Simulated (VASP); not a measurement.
A convergence study with VASP on BN (space group no. 216 when undisturbed): a few settings are varied, all else stays as given below, so the limit is that of these other settings. One atom is moved off its site, so that forces are finite.

```
CELL_PARAMETERS angstrom
      0.00000     1.79846     1.79846
      1.79846     0.00000     1.79846
      1.79846     1.79846     0.00000
ATOMIC_POSITIONS crystal
  B  0.00803 0.00803 0.00803
  N  0.25000 0.25000 0.25000
```

These are PBE GGA, VASP's PBE PAW potentials (set 64) (plane waves; VASP) values and carry that method's errors. The last row used: 400 eV cut-off, 18×18×18 Γ-centred mesh shifted by (0.5, 0.5, 0.5), Fermi-Dirac smearing of 0.020 eV, potentials B N.

Gaps are read on the run's mesh. These shifted meshes all miss Γ, where the valence band of zinc-blende BN has its top, so the gaps come out too large and fall as the mesh gets denser.

```json
[
 {"setting": "3×3×3 mesh", "E (eV/atom)": "-8.7009", "pressure (GPa)": "3.59", "gap on the mesh (eV)": "6.507", "irreducible k-points": "16"},
 {"setting": "4×4×4 mesh", "E (eV/atom)": "-8.7011", "pressure (GPa)": "3.44", "gap on the mesh (eV)": "5.649", "irreducible k-points": "30"},
 {"setting": "5×5×5 mesh", "E (eV/atom)": "-8.7019", "pressure (GPa)": "3.55", "gap on the mesh (eV)": "5.171", "irreducible k-points": "58"},
 {"setting": "6×6×6 mesh", "E (eV/atom)": "-8.7016", "pressure (GPa)": "3.51", "gap on the mesh (eV)": "4.889", "irreducible k-points": "91"},
 {"setting": "7×7×7 mesh", "E (eV/atom)": "-8.7023", "pressure (GPa)": "3.61", "gap on the mesh (eV)": "(withheld)", "irreducible k-points": "144"},
 {"setting": "8×8×8 mesh", "E (eV/atom)": "-8.7019", "pressure (GPa)": "3.54", "gap on the mesh (eV)": "4.585", "irreducible k-points": "204"},
 {"setting": "9×9×9 mesh", "E (eV/atom)": "-8.7024", "pressure (GPa)": "3.61", "gap on the mesh (eV)": "4.499", "irreducible k-points": "290"},
 {"setting": "10×10×10 mesh", "E (eV/atom)": "-8.7020", "pressure (GPa)": "3.55", "gap on the mesh (eV)": "4.436", "irreducible k-points": "385"},
 {"setting": "11×11×11 mesh", "E (eV/atom)": "-8.7020", "pressure (GPa)": "3.56", "gap on the mesh (eV)": "4.389", "irreducible k-points": "512"},
 {"setting": "12×12×12 mesh", "E (eV/atom)": "-8.7021", "pressure (GPa)": "3.57", "gap on the mesh (eV)": "4.349", "irreducible k-points": "650"},
 {"setting": "13×13×13 mesh", "E (eV/atom)": "-8.7020", "pressure (GPa)": "3.56", "gap on the mesh (eV)": "(withheld)", "irreducible k-points": "826"},
 {"setting": "15×15×15 mesh", "E (eV/atom)": "-8.7021", "pressure (GPa)": "3.58", "gap on the mesh (eV)": "4.279", "irreducible k-points": "1248"},
 {"setting": "16×16×16 mesh", "E (eV/atom)": "-8.7021", "pressure (GPa)": "3.57", "gap on the mesh (eV)": "4.262", "irreducible k-points": "1496"},
 {"setting": "18×18×18 mesh", "E (eV/atom)": "-8.7021", "pressure (GPa)": "3.57", "gap on the mesh (eV)": "4.239", "irreducible k-points": "2109"}
]
```

**Question.** Some entries are withheld; supply them.

**Answer.** 
- 13×13×13 mesh, gap on the mesh (eV): 4.320
- 7×7×7 mesh, gap on the mesh (eV): 4.707

Left out are rungs that failed or repeat a setting and relaxations that didn't move; long series are thinned to 24 rows.

The structure is a typed BN crystal (space group no. 216). The cell was not relaxed at this level, it is distorted from the ideal structure.
